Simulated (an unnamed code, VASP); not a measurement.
**One calculation of Y2NF2, two programs**

```
CELL_PARAMETERS angstrom
3.24897 0.00000 0.00000
-1.62448 2.81369 0.00000
0.00000 0.00000 34.00000
ATOMIC_POSITIONS crystal
Y 0.33333 0.66667 0.54120
Y 0.66667 0.33333 0.45880
N 0.00000 0.00000 0.50000
F 0.00000 0.00000 0.58169
F 0.00000 0.00000 0.41831
```

Change from the starting cell: biaxial strain -0.040, atoms relaxed.

Alike in both runs: functional PBE; dispersion D3(BJ); k mesh 12 × 12 × 1; occupations gaussian, width 0.1 eV; no spin polarisation.

The unnamed code relaxed the structure, and its values are those at the end. VASP's run is a single point on that final structure, the one shown.

```csv
,VASP,unnamed code
version,VASP 6.6.1,unnamed code
potentials or method,"VASP PAW PBE potentials, release 64 (Y_sv, N, F)","scalar-relativistic, plane waves, PAW"
plane-wave cutoff (eV),520,420
valence electrons in the cell,41,41
```

The unnamed code gave:

- gap on the k mesh at the Fermi level (eV): none
- rms of the force components (eV/Å): 0.001
- work function, face that differs most (eV): 4.50

Q: What did VASP give for the same quantities?

A: gap on the k mesh at the Fermi level (eV): none; rms of the force components (eV/Å): 0.005; work function, face that differs most (eV): 4.53.

A gap of «none» marks a metal or a gap that the smearing closes. The unnamed code warned: «stress_scf_threshold_loose».

Caveats: an odd number of electrons without spin polarisation forces a metal; a magnetic or distorted state may lie lower.
